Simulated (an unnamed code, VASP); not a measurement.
# Two plane-wave programs on TlB

INCAR

```
PREC = Accurate
ENCUT = 600
EDIFF = 1E-7
ISMEAR = 0
SIGMA = 0.1
LREAL = False
LASPH = True
NELM = 80
ALGO = Fast
ISIF = 3
LWAVE = False
LCHARG = False
GGA = PE
IBRION = 2
NSW = 100
EDIFFG = -0.01
```

Contents of KPOINTS:

```
Automatic mesh
0
Gamma
  18 18 18
```

File POSCAR:

```
TlB
1.0
    0.0000000000      2.7357796343      2.7357796343
    2.7357796343      0.0000000000      2.7357796343
    2.7357796343      2.7357796343      0.0000000000
Tl B
1 1
Direct
    0.2500000000      0.2500000000      0.2500000000
    0.0000000000      0.0000000000      0.0000000000
```

Input for the unnamed code:

```yaml
crystal:
  lattice:
    - [0.0, 2.7357796343, 2.7357796343]
    - [2.7357796343, 0.0, 2.7357796343]
    - [2.7357796343, 2.7357796343, 0.0]
  atoms:
    - { symbol: Tl, position: [0.25, 0.25, 0.25] }
    - { symbol: B, position: [0.0, 0.0, 0.0] }
basis:
  ecutwfc: 420
kpoints:
  mp_grid: { grid: [18, 18, 18] }
hamiltonian:
  xc: pbe
scf:
  occupations: { method: gaussian, width: 0.1 }
output:
  forces: true
  stress: true
  eigenvalues: true
  write_density: true
  write_potential: true
  elf: true
  volumetric_format: npy
relax:
  adjacent_minimum: "off"
  f_tol: 0.01
  max_steps: 80
  cell: { stress_tol: 0.05 }
```

Change from the starting cell: species swapped into the SiGe type (F-43m, No. 216).

Alike in both runs: task relaxation of cell and atoms; functional PBE; k mesh 18 × 18 × 18; occupations gaussian, width 0.1 eV; no spin polarisation.

```csv
,VASP,unnamed code
version,VASP 6.6.1,unnamed code
potentials or method,"VASP PAW PBE potentials, release 64 (Tl_d, B)","scalar-relativistic, plane waves, PAW"
plane-wave cutoff (eV),600,420
valence electrons in the cell,16,16
```

VASP gave:

- gap on the k mesh at the Fermi level, each at its own relaxed structure (eV): none
- relaxed volume (Å³/atom): 20.55
- relaxed cell length with the largest relative difference (Å): 3.873

Which values does the unnamed code return?

gap on the k mesh at the Fermi level, each at its own relaxed structure (eV): none; relaxed volume (Å³/atom): 20.56; relaxed cell length with the largest relative difference (Å): 3.874.

A gap of «none» marks a metal or a gap that the smearing closes.

Spin-orbit coupling is left out, which matters for the levels of Tl.

How long it took:

|  | unnamed code | VASP |
| --- | --- | --- |
| wall time | 34 s | not given |
| run on | 1 thread | 1 core |
| processor | Intel Xeon Platinum 8488C (Sapphire Rapids) | AMD EPYC 9R45 (Zen 5) |
| launch command | `dft run input.yaml --threads 1 --pin off --max-ram 2048MiB --backend cpu --events-out ev --progress --plain --runs-dir out` | `mpirun -np 1 vasp_std > vasp.out` |

Each run was timed once on a shared host, so it is rough. The unnamed code's time covers its whole relaxation, of 3 steps. The unnamed code was a development build.
